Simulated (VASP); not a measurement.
**How biaxial strain in the (110) plane changes Ge**

Strain engineering needs slopes: what does biaxial strain in the (110) plane do to the lattice and the band edges of Ge?

Main program and level: VASP 6.6.1; PBEsol; plane waves and PAW (Ge_d), in the first sound run; inputs show where later runs differ.

## Step 1: The structure

It takes space group Fd-3m (No. 227, cubic). Conventional cell: a = 5.658 Å, b = 5.658 Å, c = 5.658 Å, α = 90.00°, β = 90.00°, γ = 90.00°. Nearest to Ge lie 4 Ge at 2.45 Å.

## Step 2: Relax the crystal, PBEsol

The series starts from the cell that this level prefers, so that zero strain is near zero stress.

Level: PBEsol; plane waves and PAW (Ge_d).

INCAR

```
SYSTEM = Ge
PREC = Accurate
ENCUT = 470
EDIFF = 1E-07
NELM = 120
ISMEAR = 0
SIGMA = 0.02
LREAL = .FALSE.
ALGO = Normal
GGA = PS
NBANDS = 20
LORBIT = 11
LWAVE = .FALSE.
LCHARG = .FALSE.
KPAR = 8
IBRION = 2
NSW = 40
ISIF = 3
EDIFFG = -0.005
POTIM = 0.4
```

POSCAR

```
Ge
1.0
    0.0000000000      2.8290000000      2.8290000000
    2.8290000000      0.0000000000      2.8290000000
    2.8290000000      2.8290000000      0.0000000000
Ge
2
Direct
    0.0000000000      0.0000000000      0.0000000000
    0.2500000000      0.2500000000      0.2500000000
```

KPOINTS

```
Automatic mesh
0
Gamma
9 9 9
0 0 0
```

PAW data sets: Ge_d (PBE family, release 64).

The run is started by

```sh
mpirun -np 8 vasp_std
```

The log of the run:

```text
[banner, memory and clock lines left out]
running    8 mpi-ranks, on    1 nodes
[...]
|                                                                             |
|           W    W    AA    RRRRR   N    N  II  N    N   GGGG   !!!           |
|           W    W   A  A   R    R  NN   N  II  NN   N  G    G  !!!           |
|           W    W  A    A  R    R  N N  N  II  N N  N  G       !!!           |
|           W WW W  AAAAAA  RRRRR   N  N N  II  N  N N  G  GGG   !            |
|           WW  WW  A    A  R   R   N   NN  II  N   NN  G    G                |
|           W    W  A    A  R    R  N    N  II  N    N   GGGG   !!!           |
|                                                                             |
|     For optimal performance we recommend to set                             |
|       NCORE = 2 up to number-of-cores-per-socket                            |
|     NCORE specifies how many cores store one orbital (NPAR=cpu/NCORE).      |
|     This setting can greatly improve the performance of VASP for DFT.       |
[...]
DAV:  12    -0.987085738967E+01    0.19167E-06   -0.11334E-06  1808   0.194E-02    0.274E-04
DAV:  13    -0.987085733722E+01    0.52444E-07   -0.25786E-08   964   0.229E-03
   1 F= -.98708573E+01 E0= -.98708328E+01  d E =-.987086E+01
[...]
N       E                     dE             d eps       ncg     rms          rms(c)
DAV:   1    -0.987869348882E+01   -0.78361E-02   -0.10205E-01  1916   0.622E+00    0.512E-01
DAV:   2    -0.987302237817E+01    0.56711E-02   -0.73471E-03  1828   0.168E+00    0.254E-01
DAV:   3    -0.987122332516E+01    0.17991E-02   -0.28295E-03  1868   0.910E-01    0.599E-02
DAV:   4    -0.987108842478E+01    0.13490E-03   -0.33981E-04  1816   0.355E-01    0.127E-02
DAV:   5    -0.987108629739E+01    0.21274E-05   -0.22814E-05  1636   0.892E-02    0.912E-03
DAV:   6    -0.987108576893E+01    0.52846E-06   -0.13488E-06  1800   0.205E-02    0.537E-04
DAV:   7    -0.987108569644E+01    0.72493E-07   -0.69943E-08   948   0.449E-03
   2 F= -.98710857E+01 E0= -.98710645E+01  d E =-.228359E-03
 trial-energy change:   -0.000228  1 .order   -0.000230   -0.000426   -0.000033
 step:   1.0876(harm=  1.0852)  dis= 0.00000  next Energy=    -9.871087 (dE=-0.230E-03)
 reached required accuracy - stopping structural energy minimisation
```

The job ended after 6.2 s (8 MPI ranks of Intel Xeon 6975P-C (Granite Rapids), shared host; peak memory 1.4 GiB; 40 s of CPU time).

The logs omit lines about the potential files and the build; timing stands in the text.

OUTCAR, selected parts (step 2):

```text
  Total        0.0067406      0.0067406      0.0067406      0.0000000      0.0000000      0.0000000
  in kB        0.2373146      0.2373146      0.2373146      0.0000000      0.0000000      0.0000000
  external PRESSURE =       0.2373146 kB  Pullay stress =       0.0000000 kB

 POSITION                                       TOTAL-FORCE (eV/Angst)
 -----------------------------------------------------------------------------------
      2.83369      2.83369      0.00000        -0.000000     -0.000000     -0.000000
      1.41684      1.41684      1.41684         0.000000      0.000000      0.000000
 -----------------------------------------------------------------------------------
    total drift:                                0.000000      0.000000      0.000000

  FREE ENERGIE OF THE ION-ELECTRON SYSTEM (eV)
  ---------------------------------------------------
  free  energy   TOTEN  =        -9.8710856964 eV

  energy  without entropy=       -9.8710433673  energy(sigma->0) =       -9.87106453

 reached required accuracy - stopping structural energy minimisation

[... 3 further parts left out ...]
[key lines of the parts left out:]
E-fermi :   4.8163
```

This run gave:

* energy(sigma→0) of the program: -9.8711 eV
* stress, compression positive: 0.02 along [110], 0.02 across it (mean), GPa
* volume: 45.508 Å³
* ionic steps: 2

## Step 3: Strain along the normal, PBEsol

One member in full: the plane is strained by 0.5 %, and the strain along the normal is moved by secant steps until the normal stress is under 0.012 GPa or five steps are spent; the atoms relax at each step.

This step took 5 runs, each at a new trial strain with the atoms of the one before; the last is shown.

Level: PBEsol; plane waves and PAW (Ge_d).

Edit INCAR of step 2 so:

```diff
@@ -14,7 +14,7 @@
 LCHARG = .FALSE.
-KPAR = 8
-IBRION = 2
-NSW = 40
-ISIF = 3
-EDIFFG = -0.005
-POTIM = 0.4
+KPAR = 2
+IBRION = 1
+NSW = 25
+ISIF = 2
+EDIFFG = -0.004
+POTIM = 0.3
```

POSCAR

```
Ge
1.0
   -0.0108228430      2.8370309210      2.8478537640
    2.8370309210     -0.0108228430      2.8478537640
    2.8262080770      2.8262080770      0.0000000000
Ge
2
Direct
    0.9994108447      0.9994108447      0.0005891553
    0.2505891553      0.2505891553      0.2494108447
```

KPOINTS is that of step 2.

The run is started by

```sh
mpirun -np 2 vasp_std
```

The log of the run:

```text
[banner, memory and clock lines left out]
running    2 mpi-ranks, on    1 nodes
[...]
[... a notice as in an earlier step ...]

 LDA part: xc-table for (Slater+PW92), standard interpolation
 POSCAR, INCAR and KPOINTS ok, starting setup
[...]
entering main loop
       N       E                     dE             d eps       ncg     rms          rms(c)
DAV:   1     0.177337734816E+03    0.17734E+03   -0.14107E+04  5344   0.359E+03
DAV:   2     0.149038939069E+02   -0.16243E+03   -0.15822E+03  5024   0.583E+02
DAV:   3    -0.924020618452E+01   -0.24144E+02   -0.23966E+02  5668   0.141E+02
DAV:   4    -0.100016623489E+02   -0.76146E+00   -0.76101E+00  5632   0.296E+01
[...]
DAV:  11    -0.987077880927E+01   -0.95546E-06   -0.70667E-06  6784   0.430E-02    0.201E-03
DAV:  12    -0.987077858628E+01    0.22298E-06   -0.11872E-06  6516   0.199E-02    0.304E-04
DAV:  13    -0.987077854604E+01    0.40249E-07   -0.24838E-08  3520   0.218E-03
   1 F= -.98707785E+01 E0= -.98707774E+01  d E =-.987078E+01
 BRION: g(F)=  0.586E-07 g(S)=  0.000E+00
 reached required accuracy - stopping structural energy minimisation
```

Wall time 21 s (2 MPI ranks); peak memory 0.39 GiB; 40 s of CPU time.

Parts of OUTCAR (step 3):

```text
  Total       -0.1256766     -0.1256766     -0.1960610      0.1184331     -0.0000000     -0.0000000
  in kB       -4.3923346     -4.3923346     -6.8522366      4.1391786     -0.0000000     -0.0000000
  external PRESSURE =      -5.2123019 kB  Pullay stress =       0.0000000 kB

 POSITION                                       TOTAL-FORCE (eV/Angst)
 -----------------------------------------------------------------------------------
      2.82621      2.82621      5.69235         0.000000      0.000000      0.001006
      1.41310      1.41310      1.42728        -0.000000     -0.000000     -0.001006
 -----------------------------------------------------------------------------------
    total drift:                               -0.000000     -0.000000     -0.000000

  FREE ENERGIE OF THE ION-ELECTRON SYSTEM (eV)
  ---------------------------------------------------
  free  energy   TOTEN  =        -9.8707785460 eV

  energy  without entropy=       -9.8707763303  energy(sigma->0) =       -9.87077744

[... 1 part as in an earlier step ...]

[... 3 further parts left out ...]
[key lines of the parts left out:]
E-fermi :   4.7535
```

This run gave:

```
energy(sigma→0) of the program : -9.8708 eV
stress, compression positive   : -0.03 along [110], -0.77 across it (mean), GPa
ionic steps                    : 1
```

## Step 4: Band edges, TB-mBJ with spin-orbit coupling

Short lines in KPOINTS_OPT sample the zone centre along and across the axis, for masses, and the other valleys.

Level: TB-mBJ, spin-orbit coupling; plane waves and PAW (Ge_d).

INCAR

```
SYSTEM = Ge
PREC = Accurate
ENCUT = 470
EDIFF = 1E-06
NELM = 150
ISMEAR = 0
SIGMA = 0.02
LREAL = .FALSE.
ALGO = Normal
METAGGA = MBJ
LASPH = .TRUE.
LNONCOLLINEAR = .TRUE.
MAGMOM = 0 0 0 0 0 0
NBANDS = 38
GGA_COMPAT = .FALSE.
LSORBIT = .TRUE.
LWAVE = .FALSE.
LCHARG = .FALSE.
KPAR = 2
```

POSCAR is that of step 3.

KPOINTS

```
Automatic mesh
0
Gamma
7 7 7
0 0 0
```

KPOINTS_OPT

```
Line mode
6
Line-mode
Reciprocal
  0.00000000   0.00000000   0.00000000
  0.01590301   0.01590301   0.03180602

  0.00000000   0.00000000   0.00000000
 -0.01602481   0.01602481  -0.00000000

  0.31000000   0.31000000   0.00000000
  0.50000000   0.50000000   0.00000000

  0.00000000   0.31000000   0.31000000
  0.00000000   0.50000000   0.50000000

  0.45000000   0.45000000   0.45000000
  0.50000000   0.50000000   0.50000000

  0.45000000   0.00000000   0.00000000
  0.50000000   0.00000000   0.00000000

  0.42500000   0.42500000   0.00000000
  0.42491387   0.44757637   0.02249025

  0.50000000   0.50000000   0.50000000
  0.48397519   0.51602481   0.50000000
```

The run is started by

```sh
mpirun -np 2 vasp_ncl
```

The log of the run:

```text
[banner, memory and clock lines left out]
running    2 mpi-ranks, on    1 nodes
[...]
[... a notice as in an earlier step ...]

 LDA part: xc-table for (None), standard interpolation
 POSCAR, INCAR and KPOINTS ok, starting setup
[...]
entering main loop
       N       E                     dE             d eps       ncg     rms          rms(c)
DAV:   1     0.475677299252E+03    0.47568E+03   -0.12754E+04  5858   0.375E+03
DAV:   2     0.262686262745E+03   -0.21299E+03   -0.20539E+03  4864   0.809E+02
DAV:   3     0.221333565875E+03   -0.41353E+02   -0.40874E+02  5348   0.197E+02
DAV:   4     0.219030004522E+03   -0.23036E+01   -0.22973E+01  5738   0.549E+01
[...]
DAV:  28     0.219580435394E+03   -0.18820E-05   -0.62115E-11  2432   0.152E-04    0.114E-05
DAV:  29     0.219580441395E+03    0.60019E-05   -0.14740E-11  2432   0.410E-05    0.627E-06
DAV:  30     0.219580441374E+03   -0.21149E-07   -0.42069E-12  2432   0.261E-05
   1 F= 0.21958044E+03 E0= 0.21958044E+03  d E =-.130802E-33  mag=    -0.0000     0.0000    -0.0000
 Start KPOINTS_OPT (optional k-point list driver)
k-point batch [1-48\48]
       N       E                     dE             ncg
DAV:   1    -0.679216300489E+04   -0.34809E+05     4466
DAV:   2    -0.170622089464E+05   -0.10270E+05     3648
DAV:   3    -0.190354013392E+05   -0.19732E+04     3984
DAV:   4    -0.191457409742E+05   -0.11034E+03     4190
[...]
DAV:   8    -0.191486156847E+05   -0.18923E-03     4608
DAV:   9    -0.191486156955E+05   -0.10805E-04     3182
DAV:  10    -0.191486156960E+05   -0.53742E-06     2536
```

It took 3.6 min on 2 MPI ranks; peak memory 0.84 GiB; 7.2 min of CPU time.

OUTCAR, selected parts (step 4):

```text
  LATTYP: Found a body centered orthorhombic cell.
 ALAT       =     3.9968617926
 B/A-ratio  =     1.0076589148
 C/A-ratio  =     1.4250449036

 Subroutine GETGRP returns: Found  8 space group operations
 (whereof  4 operations were pure point group operations)

The static configuration has the point symmetry C_2v.
 The point group associated with its full space group is D_2h.

 Found     64 irreducible k-points:

   k-points           NKPTS =     64   k-points in BZ     NKDIM =     64   number of bands    NBANDS=     38

   dimension x,y,z NGX =    28 NGY =   28 NGZ =   28
   dimension x,y,z NGXF=    56 NGYF=   56 NGZF=   56

   ENCUT  =  470.0 eV  34.54 Ry    5.88 a.u.   7.11  7.11  7.07*2*pi/ulx,y,z

   NELECT =      28.0000    total number of electrons

 E-fermi :   5.1811

 k-point     1 :       0.0000    0.0000    0.0000
  band No.  band energies     occupation
    ...
     24       4.7095      1.00000
     25       4.9612      1.00000
     26       4.9612      1.00000
     27       5.0165      1.00000
     28       5.0165      1.00000
     29       5.5468      0.00000
     30       5.5468      0.00000
     31       7.5794      0.00000
     32       7.5794      0.00000
     33       7.7669      0.00000
    ...

 k-point     2 :       0.1429    0.0000    0.0000
  band No.  band energies     occupation
    ...
     24       2.3971      1.00000
     25       4.4326      1.00000
     26       4.4326      1.00000
     27       4.6233      1.00000
     28       4.6233      1.00000
     29       6.3987      0.00000
     30       6.3987      0.00000
     31       8.1860      0.00000
     32       8.1860      0.00000
     33       8.3243      0.00000
    ...

  Total     -210.5150473   -210.5150473   -210.6538431      0.1426223     -0.0000000     -0.0000000
  in kB    -7357.3976286  -7357.3976286  -7362.2484735      4.9845781     -0.0000013     -0.0000013
  external PRESSURE =   -7359.0145769 kB  Pullay stress =       0.0000000 kB

 POSITION                                       TOTAL-FORCE (eV/Angst)
 -----------------------------------------------------------------------------------
      2.82621      2.82621      5.69235         0.000000      0.000000      0.108502
      1.41310      1.41310      1.42728        -0.000000     -0.000000     -0.108502
 -----------------------------------------------------------------------------------
    total drift:                               -0.000000      0.000000     -0.000000

  FREE ENERGIE OF THE ION-ELECTRON SYSTEM (eV)
  ---------------------------------------------------
  free  energy   TOTEN  =       219.5804413742 eV

  energy  without entropy=      219.5804413742  energy(sigma->0) =      219.58044137

 Spin-Orbit-Coupling matrix elements
 Ion:    1  E_soc:     -0.0169538
 Ion:    2  E_soc:     -0.0169538

[... 1 part as in an earlier step ...]

[... 7 further parts left out ...]
```

## Step 5: Band edges, r2SCAN with spin-orbit coupling

Short lines in KPOINTS_OPT sample the zone centre along and across the axis, for masses, and the other valleys.

Level: r2SCAN, spin-orbit coupling; plane waves and PAW (Ge_d).

Edit INCAR of step 4 so:

```diff
@@ -4,3 +4,3 @@
 EDIFF = 1E-06
-NELM = 150
+NELM = 100
 ISMEAR = 0
@@ -9,3 +9,3 @@
 ALGO = Normal
-METAGGA = MBJ
+METAGGA = R2SCAN
 LASPH = .TRUE.
```

POSCAR is that of step 4.

KPOINTS is that of step 4.

KPOINTS_OPT is that of step 4.

The run is started by

```sh
mpirun -np 2 vasp_ncl
```

The log of the run:

```text
[... set-up lines as in an earlier step ...]
 entering main loop
       N       E                     dE             d eps       ncg     rms          rms(c)
DAV:   1     0.240209580165E+03    0.24021E+03   -0.13315E+04  5880   0.394E+03
DAV:   2     0.161980115941E+02   -0.22401E+03   -0.21598E+03  4872   0.854E+02
DAV:   3    -0.278121186431E+02   -0.44010E+02   -0.43471E+02  5368   0.205E+02
DAV:   4    -0.303829347230E+02   -0.25708E+01   -0.25647E+01  5640   0.584E+01
[...]
DAV:  13    -0.277398987918E+02   -0.25450E-05   -0.84338E-06  5116   0.446E-02    0.234E-03
DAV:  14    -0.277399016397E+02   -0.28480E-05   -0.39494E-07  3292   0.101E-02    0.255E-03
DAV:  15    -0.277399015341E+02    0.10565E-06   -0.15213E-06  3602   0.279E-02
   1 F= -.27739902E+02 E0= -.27739902E+02  d E =-.112030E-10  mag=     0.0000    -0.0000    -0.0000
 Start KPOINTS_OPT (optional k-point list driver)
k-point batch [1-48\48]
       N       E                     dE             ncg
DAV:   1    -0.715809134762E+04   -0.35175E+05     4402
DAV:   2    -0.177493266786E+05   -0.10591E+05     3648
DAV:   3    -0.198191002230E+05   -0.20698E+04     4030
DAV:   4    -0.199372566653E+05   -0.11816E+03     4152
[...]
DAV:   8    -0.199397505392E+05   -0.15456E-03     4534
DAV:   9    -0.199397505454E+05   -0.62367E-05     3176
DAV:  10    -0.199397505458E+05   -0.36135E-06     2408
```

It took 7.1 min on 2 MPI ranks; peak memory 0.81 GiB.

OUTCAR, selected parts (step 5):

```text
  Total       -0.0856645     -0.0856645     -0.1760026      0.1326330     -0.0000000     -0.0000000
  in kB       -2.9939317     -2.9939317     -6.1512049      4.6354569     -0.0000000     -0.0000000
  external PRESSURE =      -4.0463561 kB  Pullay stress =       0.0000000 kB

 POSITION                                       TOTAL-FORCE (eV/Angst)
 -----------------------------------------------------------------------------------
      2.82621      2.82621      5.69235         0.000000      0.000000      0.016923
      1.41310      1.41310      1.42728        -0.000000     -0.000000     -0.016923
 -----------------------------------------------------------------------------------
    total drift:                               -0.000000      0.000000     -0.000000

  FREE ENERGIE OF THE ION-ELECTRON SYSTEM (eV)
  ---------------------------------------------------
  free  energy   TOTEN  =       -27.7399015341 eV

  energy  without entropy=      -27.7399015341  energy(sigma->0) =      -27.73990153

[... 2 parts as in an earlier step ...]

[... 1 further part left out ...]
[key lines of the parts left out:]
E-fermi :   4.8850
```

Numbers from this step:

```
energy(sigma→0) of the program : -27.7399 eV
stress, compression positive   : 0.16 along [110], -0.69 across it (mean), GPa
```

The run ends at a pressure of -0.40 GPa, with forces up to 0.017 eV/Å.

(Continued in part 2 of 2.)

[Lines on the potential files, build, host, timing and source positions are cut from VASP's logs without a mark.]

[Logs are printed without paths, hosts, clocks, repeated set-up lines and the standing remarks that a program may print on its own settings, such as how far it seeks lower states.]

[Hosts, paths, dates, database ids (printed as entryN), source tags and the programs' standing remarks are cut or masked in the printed files.]

[In band tables of VASP the shares of atoms and orbitals are scaled to a sum of 1 inside the atoms' spheres.]
